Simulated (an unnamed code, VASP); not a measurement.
# Te2Mo in two plane-wave programs

Wanted: the spread between two codes on one cell, functional and k mesh. The cell is taken from a series of runs on this material, whose earlier steps may have relaxed, scaled, displaced or heated it; both programs get it as it stands.

Calculated with the unnamed code; plane waves, with VASP 6.6.1 beside it; PBE0, spin-orbit coupling.

## (1) Starting point

The cell holds 3 atoms: 1 Mo and 2 Te. Cell: a = 3.555 Å, b = 3.555 Å, c = 31.534 Å, α = 90.0°, β = 90.0°, γ = 120.0°. Vacuum lies along c.

## (2) the unnamed code: single point, PBE0, spin-orbit coupling

The unnamed code runs on its fully relativistic PAW (standard-fr) files.

With cell and atoms fixed, the geometry can't cause a difference; cores, projectors, grids and the points listed under the comparison can.

input.yaml reads:

```yaml
crystal:
  lattice:
    - [3.5550790444, 0.0, 0.0]
    - [-1.7775395222, 3.0787887649, 0.0]
    - [0.0, 0.0, 31.5341825584]
  atoms:
    - { symbol: Mo, position: [0.3333333333, 0.6666666667, 0.2854045759] }
    - { symbol: Te, position: [0.6666666667, 0.3333333333, 0.3427368186] }
    - { symbol: Te, position: [0.6666666667, 0.3333333333, 0.2280723333] }
  periodic: [true, true, false]
kpoints:
  mp_grid: { grid: [6, 6, 1] }
  band_path:
    path: [[0.0, 0.0, 0.0], [0.5, 0.0, 0.0], [0.3333333333, 0.3333333333, 0.0]]
    npoints: 1
hamiltonian:
  xc: pbe0
scf:
  occupations: { method: fermi_dirac, width: 0.02 }
  n_extra_bands: 10
magnetization:
  noncollinear: true
  spin_orbit: true
output:
  eigenvalues: true
  write_density: true
  write_potential: true
  elf: true
  volumetric_format: npy
```

Started as:

```sh
$ dft run input.yaml --threads 3 --pin off --max-ram 92160MiB --backend cuda --devices 1 --max-vram 13GiB --events-out ev --progress --plain --runs-dir out
```

Numbers of over 12 decimals in the logs are rounded to 6 here.

The log of the run:

```text
scf.n_extra_bands = 10 over 46 filled bands (N_el = 46.0): the run solves 56 bands
GPUs: using 1 of 1 available (devices: 1).
Engine: dft, x86_64-unknown-linux-gnu
Pseudopotentials: kind: paw_fr
Pseudopotential: Mo, paw_fr, valence charge 14, recommended cutoff 420 eV (normal), Mo.paw#standard-fr
Pseudopotential: Te, paw_fr, valence charge 16, recommended cutoff 420 eV (normal), Te.paw#standard-fr
Functional definition: PBE0
  parameter a = 0.25
  parameter kappa = 0.804
  parameter beta = 0.066725
  exchange = (1 - a)*pbe_x(kappa = kappa, mu = beta*pi^2/3) + a*exact_x
  correlation = pbe_c(beta = beta)
non-collinear run that drives no moment, with spin-orbit: no starting moment large enough to seed its density (crystal.atoms[].spin), no starting occupations that ask for one, no magnetisation constraint and no magnetic field, so the semilocal B_xc is pinned to zero
device memory: the entry about to start is reckoned to put 4.9 GiB on a device that reports 44.0 GiB free (of which the cap on the GPU budget leaves the run 13.0 GiB)
GPU FFT provider: cuFFT
GPU libraries: cuBLAS 13.8.2, cuFFT 12.4.0, cuSOLVER 12.3.4
Crystal: 3 atoms, lattice volume = 345.152 Å³
Basis set: ecut = 420 eV, 6639 PW (Γ)
Bands: 56, of which v1, the nominal top of the filled ones, is band 46 counted from 1 (45 counted from 0)
Symmetry: 12 space group operations + 12 with time reversal
Magnetic group: BNS 187.210 (UNI 1440), of the structure as read, at distance tolerance 7.0e-5 Å
k-points: 7 of 36 (time reversal used)
Projection manifold: j_resolved (fully-relativistic pseudo-atomic orbitals)
Non-local potential: Mo, projectors of the file, l = 0: 3, l = 1: 4, l = 2: 4, l = 3: 2
Non-local potential: Te, projectors of the file, l = 0: 2, l = 1: 4, l = 2: 4, l = 3: 4
PAW form: soft (Blöchl's): semilocal exchange-correlation on the pseudo side does not see the compensation charge
PAW frozen core: Mo, regenerated for the run's functional, and the local potential with it (the file was generated under x = pbe(κ = 0.804, μ = 0.219515), c = pbe(β = 0.066725))
PAW frozen core: Te, regenerated for the run's functional, and the local potential with it (the file was generated under x = pbe(κ = 0.804, μ = 0.219515), c = pbe(β = 0.066725))
PAW one-centre angular grid: Mo, 590 points (default); XC on 64 Gauss nodes
PAW one-centre angular grid: Te, 590 points (default); XC on 64 Gauss nodes
Initial density: superposition of atomic densities (neutral atoms: chi_scale 0, normalization atom)
Initial wavefunctions: pseudopotential atomic-orbital guess
GPU buffer pool allocated for 124416 grid points (all kernels)
GPU transforms: local potential and band sums: pruned to the plane-wave sphere, on 24×24×216
Functional: x = pbe(κ = 0.804, μ = 0.219515), c = pbe(β = 0.066725), warm-up for x = 0.75 pbe(κ = 0.804, μ = 0.219515) + 0.25 exact, c = pbe(β = 0.066725)
iter 1 solved again at ethr=5.49e-3 eV; its pass at ethr=1.00e-1 eV (dr2=2.52e0 eV) is discarded
SCF iter   1: F=—  HF=-18923.994195 eV  |F-HF|=—  |Δ(HF+E_count)|=         —  Δρ=2.34e-2  dr2=2.63e0  dr2_m=0.00e0 (ungated)  ethr=5.49e-3  |M|=0.00e0 ∫|m|=0.00e0 μB  |m|>n=0.0e0 m-floor=0.0e0 τ_xc=0.0e0  β_m=0.30  ⟨swp⟩=4.4  Hψ=2224  notcnv=0
preconditioner: auto → none  [insulator: Δε(μ)=0.980 eV  Ē_g=7.573 eV  σ=0.020 eV  W_gap=1.00  n_scr=18 (ndim 8)  ℏωp=8.5 eV  f_vac=0.747  D(μ)=0.00/eV (n_scr^D=0)]
SCF iter   2: F=—  HF=-18923.555193 eV  |F-HF|=—  |Δ(HF+E_count)|=   4.39e-1  Δρ=1.16e-2  dr2=1.80e0  dr2_m=0.00e0 (ungated)  ethr=5.49e-3  |M|=0.00e0 ∫|m|=0.00e0 μB  |m|>n=0.0e0 m-floor=0.0e0 τ_xc=0.0e0  β_m=0.28  ⟨swp⟩=3.9  Hψ=948  notcnv=0  defer=4
SCF iter   3: F=—  HF=-18923.445810 eV  |F-HF|=—  |Δ(HF+E_count)|=   1.09e-1  Δρ=1.19e-2  dr2=9.81e-1  dr2_m=0.00e0 (ungated)  ethr=3.91e-3  |M|=0.00e0 ∫|m|=0.00e0 μB  |m|>n=0.0e0 m-floor=0.0e0 τ_xc=0.0e0  β_m=0.24  ⟨swp⟩=4.9  Hψ=961  notcnv=0  defer=6
SCF iter   4: F=—  HF=-18923.331384 eV  |F-HF|=—  |Δ(HF+E_count)|=   1.14e-1  Δρ=5.34e-3  dr2=1.07e-1  dr2_m=0.00e0 (ungated)  ethr=2.13e-3  |M|=0.00e0 ∫|m|=0.00e0 μB  |m|>n=0.0e0 m-floor=0.0e0 τ_xc=0.0e0  β_m=0.45  ⟨swp⟩=3.3  Hψ=820  notcnv=0  defer=2
iter 5 solved again at ethr=1.10e-5 eV; its pass at ethr=2.33e-4 eV (dr2=5.06e-3 eV) is discarded
SCF iter   5: F=—  HF=-18923.322177 eV  |F-HF|=—  |Δ(HF+E_count)|=   9.21e-3  Δρ=1.11e-3  dr2=5.70e-3  dr2_m=0.00e0 (ungated)  ethr=1.10e-5  |M|=0.00e0 ∫|m|=0.00e0 μB  |m|>n=0.0e0 m-floor=0.0e0 τ_xc=0.0e0  β_m=0.65  ⟨swp⟩=4.6  Hψ=1934  notcnv=0  defer=8
SCF iter   6: F=—  HF=-18923.321523 eV  |F-HF|=—  |Δ(HF+E_count)|=   6.54e-4  Δρ=2.60e-4  dr2=1.19e-4  dr2_m=0.00e0 (ungated)  ethr=1.10e-5  |M|=0.00e0 ∫|m|=0.00e0 μB  |m|>n=0.0e0 m-floor=0.0e0 τ_xc=0.0e0  β_m=0.66  ⟨swp⟩=4.9  Hψ=891  notcnv=0  defer=2
[...]
SCF iter   8: F=-18920.219429 eV  HF=-18920.219432 eV  |F-HF|=3.02e-6  |Δ(HF+E_count)|=   1.11e-5  Δρ=2.34e-5  dr2=3.61e-6  dr2_m=0.00e0 (ungated)  ethr=1.47e-7  |M|=0.00e0 ∫|m|=0.00e0 μB  |m|>n=0.0e0 m-floor=0.0e0 τ_xc=0.0e0  ⟨swp⟩=3.1  Hψ=769  notcnv=0
SCF 2 stopped early in 8 iterations: F = -18920.219429 eV  dr2 = 3.61e-6
hybrid outer 1: dexx = +1.505e-2 eV, tail = 1.35e-4 eV
GPU FFT provider: cuFFT
GPU libraries: cuBLAS 13.8.2, cuFFT 12.4.0, cuSOLVER 12.3.4
Projection manifold: j_resolved (fully-relativistic pseudo-atomic orbitals)
GPU buffer pool allocated for 124416 grid points (all kernels)
GPU transforms: local potential and band sums: pruned to the plane-wave sphere, on 24×24×216
Exchange kernel: α = 0.2500, full range, Wigner–Seitz truncation, v(0) = 18044.6072 eV·Å³, q-mesh 6×6×1, nearest image of the exchange supercell L = 21.33 Å, pair-density grid 24×24×216, without the augmentation charges, whose exchange is taken in its separable form by FFT convolution over the k-point mesh (the finest that the files' search goes to), smooth part of the exact exchange by density-matrix convolution in up to 9.09 GiB of GPU memory as planned if the GPU has room (build and FFT work areas not counted)
Frozen-core exchange: fock
SCF iter   1: F=—  HF=-18920.219583 eV  |F-HF|=—  |Δ(HF+E_count)|=         —  Δρ=2.13e-5  dr2=1.84e-6  dr2_m=0.00e0 (ungated)  ethr=1.47e-6  |M|=0.00e0 ∫|m|=0.00e0 μB  |m|>n=0.0e0 m-floor=0.0e0 τ_xc=0.0e0  β_m=0.30  ⟨swp⟩=4.3  Hψ=823  notcnv=0
preconditioner: auto → none  [insulator: Δε(μ)=1.907 eV  Ē_g=9.000 eV  σ=0.020 eV  W_gap=1.00  n_scr=18 (ndim 8)  ℏωp=8.5 eV  f_vac=0.753  D(μ)=0.00/eV (n_scr^D=0)]
SCF iter   2: F=—  HF=-18920.219585 eV  |F-HF|=—  |Δ(HF+E_count)|=   1.54e-6  Δρ=1.75e-5  dr2=1.04e-6  dr2_m=0.00e0 (ungated)  ethr=3.38e-9  |M|=0.00e0 ∫|m|=0.00e0 μB  |m|>n=0.0e0 m-floor=0.0e0 τ_xc=0.0e0  β_m=0.47  ⟨swp⟩=4.7  Hψ=1172  notcnv=0  defer=2
SCF iter   3: F=—  HF=-18920.219585 eV  |F-HF|=—  |Δ(HF+E_count)|=   1.02e-7  Δρ=1.32e-5  dr2=1.82e-6  dr2_m=0.00e0 (ungated)  ethr=2.24e-9  |M|=0.00e0 ∫|m|=0.00e0 μB  |m|>n=0.0e0 m-floor=0.0e0 τ_xc=0.0e0  β_m=0.46  ⟨swp⟩=3.9  Hψ=1019  notcnv=0  defer=4
SCF iter   4: F=—  HF=-18920.219584 eV  |F-HF|=—  |Δ(HF+E_count)|=   2.38e-7  Δρ=6.40e-6  dr2=4.67e-7  dr2_m=0.00e0 (ungated)  ethr=2.24e-9  |M|=0.00e0 ∫|m|=0.00e0 μB  |m|>n=0.0e0 m-floor=0.0e0 τ_xc=0.0e0  β_m=0.37  ⟨swp⟩=3.7  Hψ=822  notcnv=0  defer=2
SCF iter   5: F=—  HF=-18920.219584 eV  |F-HF|=—  |Δ(HF+E_count)|=   5.66e-8  Δρ=4.38e-6  dr2=1.99e-7  dr2_m=0.00e0 (ungated)  ethr=9.80e-10  |M|=0.00e0 ∫|m|=0.00e0 μB  |m|>n=0.0e0 m-floor=0.0e0 τ_xc=0.0e0  β_m=0.56  ⟨swp⟩=2.9  Hψ=752  notcnv=0  defer=4
iter 6 solved again at ethr=2.22e-11 eV; its pass at ethr=4.24e-10 eV (dr2=1.02e-8 eV) is discarded
SCF iter   6: F=-18920.219584 eV  HF=-18920.219584 eV  |F-HF|=7.64e-9  |Δ(HF+E_count)|=   2.60e-8  Δρ=1.55e-6  dr2=1.04e-8  dr2_m=0.00e0 (ungated)  ethr=2.22e-11  |M|=0.00e0 ∫|m|=0.00e0 μB  |m|>n=0.0e0 m-floor=0.0e0 τ_xc=0.0e0  ⟨swp⟩=5.1  Hψ=1740  notcnv=0  defer=10
SCF 3 converged in 6 iterations: F = -18920.219584 eV  dr2 = 1.04e-8
hybrid outer 2: dexx = +1.202e-6 eV, tail = 4.45e-8 eV, Δε = 1.25e-3 eV (about 4.68e-5 eV left of the loop's levels)
device memory: the entry about to start is reckoned to put 1.8 GiB on a device that reports 44.3 GiB free (of which the cap on the GPU budget leaves the run 13.0 GiB)
NSCF: frozen V_eff on 3 k-points
WARN: The output density's exchange-correlation potential varies sharply where the density is thin. Do not read a vacuum level from v_tot or v_xc, or from such a field of the output density. On a cell that repeats whose density bears no net charge and no dipole along the vacuum's axis use v_es (v_loc + v_h of the components); under efield.dipole_correction with no amplitude use v_es + v_field, which holds any externa [...]
hybrid SCF converged: 2 outer / 14 inner (+7 warm-up), last move |dexx| = 1.20e-6 eV, tail = 4.45e-8 eV
Magnetization: |M| = 0.0000 μB,  M = (+0.0000, +0.0000, +0.0000) μB
Absolute magnetization: 0.0000 μB (∫|m|)
  site 0: m = (+0.0000, +0.0000, +0.0000) μB, |m| = 0.0000 μB  (R = 1.13 Å)
  site 1: m = (+0.0000, +0.0000, +0.0000) μB, |m| = 0.0000 μB  (R = 1.13 Å)
  site 2: m = (+0.0000, +0.0000, +0.0000) μB, |m| = 0.0000 μB  (R = 1.13 Å)
Free energy (F): -18920.219584 eV
Frozen-core exchange: fock
Harris-Foulkes:  -18920.219584 eV  (|F-HF|=7.64e-9)
Internal energy: -18920.219584 eV  (E = F + TS)
E sigma→0 (E₀):  -18920.219584 eV
Fermi energy:    -4.370923 eV
--- Per-component energies (eV) ---
  E_band       = -1476.680444
  E_kinetic    = 800.932788
  E_local      = -109081.585878  (includes V_loc(G=0)·N_el)
  E_nonlocal   = -480.018990
  E_hartree    = 54369.091703
  E_xc         = -333.532254
  E_vxc        = -337.811323  (∫ρ·V_xc dr)
  E_exx        = -151.096759  (= α·E_x^exact, valence–valence)
  E_paw        = -12477.718024  (= ΣΔE_a)
  E_vpaw       = -814.186461  (= ΣTr[D̂ρ^β])
  E_aug_tail   = -0.000327  (compensation charges beyond the density's cutoff)
  E_ewald      = 48434.456874
  E_core_change = -0.748717  (= ΣΔE_core)
  E_smearing   = -0.000000  (= −TS)
  E_closure    = 0.000000  (closes the sum)
  Σ components = -18920.219584   (vs F -18920.219584, Δ=0.00e0)
--- Band table (eV; the first three rows and the last of 7) ---
  k-point 0: bands = [... 42 lower, -6.3916, -6.3916, -6.0196, -6.0196, -1.5787, -1.5787, -1.1815, -1.1815, ... 6 higher]
  k-point 1: bands = [... 42 lower, -6.5110, -6.5110, -6.1365, -6.1365, -2.3896, -2.3896, -2.1688, -2.1688, ... 6 higher]
  k-point 2: bands = [... 42 lower, -6.6634, -6.6634, -6.3185, -6.3185, -2.8651, -2.8651, -2.6617, -2.6617, ... 6 higher]
  k-point 6: bands = [... 42 lower, -7.6191, -7.5815, -5.6801, -5.3238, -3.4177, -3.3331, -2.4684, -2.3981, ... 6 higher]
  the weakly bound empty levels are not read free of the cell's end (exact_exchange)
```

It took 80 s on 1 × NVIDIA H100 80GB HBM3 (shared by up to 6 runs) with 3 threads of AMD EPYC 7R13 (Zen 3), shared host; peak memory 2.4 GiB.

In the SCF lines HF is the Harris–Foulkes energy and dr2 the Hartree energy of the density residual, in eV; the loop may stop once dr2 is under the threshold and the program's other checks hold. Hψ counts applications of the Hamiltonian.

[end of part 1 of 2]

[Lines on the potential files, build, host, timing and source positions are cut from VASP's logs without a mark.]

[Logs are printed without paths, hosts, clocks, repeated set-up lines and the standing remarks that a program may print on its own settings, such as how far it seeks lower states.]

[Hosts, paths, dates, database ids (printed as entryN), source tags and the programs' standing remarks are cut or masked in the printed files.]

[VASP runs that did not converge can be left out without a line of their own.]
